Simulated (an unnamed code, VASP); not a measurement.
# Two plane-wave programs on Hf4WS2 (an interface model)

```
Hf S W
1.0
     3.12363    0.00000    0.00000
    -1.56182    2.70515    0.00000
     0.00000    0.00000   27.43542
Hf S W
4 2 1
Cartesian
  0.0000 1.8034 7.0000
  1.5618 0.9017 9.3529
  0.0000 1.8034 11.9251
  1.5618 0.9017 14.3477
  1.5618 0.9017 16.9459
  1.5618 0.9017 20.1228
  -1.5618 2.7051 18.5550
```

Alike in both runs: task single point; functional PBEsol; dispersion D3(BJ); k mesh 18 × 18 × 1; occupations methfessel-paxton of order 1, width 0.1 eV; no spin polarisation.

|  | VASP | unnamed code |
| --- | --- | --- |
| version | VASP 6.6.1 | unnamed code |
| potentials or method | VASP PAW PBE potentials, release 64 (Hf_pv, S, W_sv) | scalar-relativistic, plane waves, PAW |
| plane-wave cutoff (eV) | 520 | 420 |
| valence electrons in the cell | 66 | 130 |

The unnamed code gave:

```
gap on the k mesh at the Fermi level (eV) : none
rms of the force components (eV/Å)        : 0.016
```

Problem. Which values does VASP return?

Solution. gap on the k mesh at the Fermi level (eV): none; rms of the force components (eV/Å): 0.030.

A gap of «none» marks a metal or a gap that the smearing closes. With one functional, cell and mesh, what is left measures potentials, basis and numerics. The two sets of potentials don't hold the same shells in valence. The unnamed code warned: «vacuum_density_over_bound».

Caveats: the PAW data sets were made with another functional, which shifts forces and pressure a little (VASP). The runs have no spin-orbit coupling, so splittings on Hf, W are missing.

Time and hardware:

|  | VASP | unnamed code |
| --- | --- | --- |
| wall time | not given | 22 s |
| run on | 1 core | 2 threads |
| processor | Intel Xeon Platinum 8375C (Ice Lake) | Intel Xeon 6975P-C (Granite Rapids) |
| launch command | `mpirun -np 1 vasp_std > vasp.out` | `dft run input.yaml --threads 2 --pin off --max-ram 5120MiB --backend cpu --events-out ev --progress --plain --runs-dir out` |

Each time is that of a single run on a shared host, so it is rough. A time includes anything else that the run computed. The unnamed code was a development build.
